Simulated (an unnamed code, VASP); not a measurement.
**Two plane-wave programs on B2SbN**

```
N B Sb
1.0
     3.15631    0.00000    0.00000
     0.00000    3.15631    0.00000
     0.00000    0.00000    4.60164
N B Sb
1 2 1
Direct
  0.00000 0.00000 0.00000
  0.00000 0.50000 0.82266
  0.50000 0.00000 0.17734
  0.50000 0.50000 0.50000
```

The cell was built by a generator and needn't be a form met in nature.

Alike in both runs: task single point; functional PBE; k mesh 6 × 6 × 4; occupations fermi-dirac, width 0.02 eV; no spin polarisation.

|  | VASP | unnamed code |
| --- | --- | --- |
| version | VASP 6.6.1 | unnamed code |
| potentials or method | VASP PAW PBE potentials, release 64 (N, B, Sb) | plane waves, PAW |
| plane-wave cutoff (eV) | 520 | 420 |
| valence electrons in the cell | 16 | 26 |

The unnamed code gave:

| Item | Value |
| --- | --- |
| pressure (GPa) | 1.7 |
| largest component of the traceless stress (GPa) | 0.80 |
| rms of the force components (eV/Å) | 0.159 |

Problem. What did VASP give for the same quantities?

Solution. Pressure (GPa): 2.6; largest component of the traceless stress (GPa): 1.05; rms of the force components (eV/Å): 0.214.

The two sets of potentials don't hold the same shells in valence.

The runs have no spin-orbit coupling, so splittings on Sb are missing.

Cost of the runs:

|  | VASP | unnamed code |
| --- | --- | --- |
| wall time | not given | 1.2 s |
| run on | 1 core | 4 threads |
| processor | Intel Xeon 6975P-C (Granite Rapids) | Arm Neoverse N1 |
| launch command | `mpirun -np 1 vasp_std > vasp.out` | `dft run input.yaml --threads 4 --pin off --max-ram 3686MiB --backend cpu --events-out ev --progress --plain --runs-dir out` |

Each time is that of a single run on a host shared with other jobs, which can slow it. A run may also have computed things that aren't shown. The unnamed code was a development build. These times show the scale of the cost.
